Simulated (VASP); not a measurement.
```xyz
1
Lattice="-1.6016 1.6016 1.6016 1.6016 -1.6016 1.6016 1.6016 1.6016 -1.6016" Properties=species:S:1:pos:R:3 pbc="T T T"
W      0.0000     0.0000     0.0000
```

Computed with optB86b-vdW, VASP's PBE PAW potentials (set 64) (plane waves; VASP 6.6.1). Numerical set-up: 520 eV cut-off, 16×16×16 Γ-centred mesh, first-order Methfessel-Paxton smearing of 0.10 eV, potentials W_sv.

Task: The job: W (bcc), 1 atom, optB86b-vdW, static run, 520 eV, 16×16×16 Γ-centred mesh. Roughly how much core time does it take on a busy server core?

Result: About 30 core-seconds (one run on a shared machine, a rough figure). It had 145 irreducible k-points, 11 bands, up to 466 plane waves and 13 electronic steps.

The compound is W in the bcc structure. This cell is one point of a volume scan, at 1.03 of the reference volume.
